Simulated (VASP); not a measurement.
A 63-atom supercell of MgO (rock salt) holds Li on the Mg site with a neighbouring O vacancy in charge state -1. It is relaxed twice, with the total moment held at 0 and at 2 μB. The numbers are results of PBE GGA, VASP's PBE PAW potentials (set 64) (plane waves; VASP), not measurements. Settings: PREC = Normal, LREAL = Auto, ISYM = 0, NELECT = 250.0, EDIFF = 1E-5, 400 eV cut-off, 1×1×1 Γ-centred mesh, Gaussian smearing of 0.050 eV, potentials Mg O Li.

The cell is charged, with a uniform compensating background. The supercell is sampled at Γ alone, which is coarse: total energies, pressure and levels can be off, energies of defects by several tenths of an eV.

Question: Which spin state lies lower, and by how much?

Answer: The state with 0 μB lies lower, by 2.22 eV.

The cell is a supercell with a defect, built from MgO (rock salt).
